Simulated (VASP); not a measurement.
The cell holds one Cu (fcc) (211) slab, with vacuum along c, ions free to move until forces fall under 0.03 eV/Å, no reconstruction beyond this cell, dipole correction on.

```xyz
14
Lattice="6.2899 0.0000 0.0000 0.0000 2.5679 0.0000 0.0000 0.0000 25.4672" Properties=species:S:1:pos:R:3 pbc="T T T"
Cu     5.2801     0.6420     8.0237
Cu     1.0459     1.9259     8.6655
Cu     3.1183     0.6420     9.3269
Cu     5.1968     1.9259    10.1466
Cu     1.0462     0.6420    10.8796
Cu     3.1353     1.9259    11.6114
Cu     5.2401     0.6420    12.3592
Cu     1.0499     1.9259    13.1081
Cu     3.1546     0.6420    13.8558
Cu     5.2438     1.9259    14.5876
Cu     1.0932     0.6420    15.3207
Cu     3.1716     1.9259    16.1403
Cu     5.2441     0.6420    16.8018
Cu     1.0099     1.9259    17.4436
```

All values below come from PBE GGA, VASP's PBE PAW potentials (set 64) (plane waves; VASP). Settings: 400 eV cut-off, 5×11×1 Γ-centred mesh, first-order Methfessel-Paxton smearing of 0.10 eV, potentials Cu.

Slab and bulk use different k-meshes, so the surface energy is good to a few per cent at best.

Q: Predict its surface energy, work function, band gap (on the k-mesh).

A: 
surface energy: 1.46 J/m^2
work function: 4.50 eV
band gap (on the k-mesh): none (metal, semimetal or under 0.01 eV)

The cell is a thin slab with vacuum, built from Cu (fcc): (211) face.
